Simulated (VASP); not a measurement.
Calculation: PBEsol GGA, VASP's PBE PAW potentials (set 64) (plane waves; VASP).

VASP input:

**INCAR**
```
ALGO  =  Normal
EDIFF  =  1E-6
EDIFFG  =  -0.02
ENCUT  =  500
GGA  =  PS
IBRION  =  2
ISIF  =  3
ISMEAR  =  1
LASPH  =  T
LCHARG  =  F
LMAXMIX  =  6
LREAL  =  F
LWAVE  =  F
NELM  =  100
NSW  =  40
PREC  =  Accurate
PSTRESS  =  100
SIGMA  =  0.1
SYSTEM  =  AuAl2
```

POSCAR:
```
AuAl2
1.0
  0.0000000000   2.9280529018   2.9280529018
  2.9280529018   0.0000000000   2.9280529018
  2.9280529018   2.9280529018   0.0000000000
Al Au
2 1
Direct
  0.2500000000   0.2500000000   0.2500000000
  0.7500000000   0.7500000000   0.7500000000
  0.0000000000   0.0000000000   0.0000000000
```

File KPOINTS:
```
kpoints
0
gamma
9 9 9
```

POTCAR, in this order: Al Au (PBE.64 set). Program: vasp_std.

Unless said otherwise, spin-orbit coupling is left out, though it shifts the bands of the heavy elements here.

Q: What does the run give for the energy per atom (σ→0) and band gap (on the k-mesh)?

A: 
```json
{
  "energy per atom (σ→0)": "-4.454 eV/atom",
  "band gap (on the k-mesh)": "none (metal, semimetal or under 0.01 eV)"
}
```

### OSZICAR
```
...
DAV:   6    -0.134843924677E+02    0.13748E+01   -0.70144E+00   956   0.300E+01    0.396E+00
DAV:   7    -0.134004867246E+02    0.83906E-01   -0.29684E-01   936   0.642E+00    0.189E+00
DAV:   8    -0.133620201470E+02    0.38467E-01   -0.23575E-02   984   0.117E+00    0.425E-01
DAV:   9    -0.133603831240E+02    0.16370E-02   -0.32650E-03   992   0.676E-01    0.205E-01
DAV:  10    -0.133604457177E+02   -0.62594E-04   -0.16922E-04   944   0.124E-01    0.375E-02
DAV:  11    -0.133604367836E+02    0.89341E-05   -0.76395E-06  1004   0.244E-02    0.124E-02
DAV:  12    -0.133604368221E+02   -0.38504E-07   -0.62051E-07   628   0.655E-03
   1 F= -.10226746E+02 E0= -.10226876E+02  d E =-.102267E+02
```

The compound is AuAl2 in the fluorite structure. It was relaxed first under an external pressure of 10 GPa. F and E0 in the last line of OSZICAR include the pressure–volume term, so they are enthalpies; the energy per atom leaves it out. The electron count is odd and the run is not spin-polarised, which forces a metal.
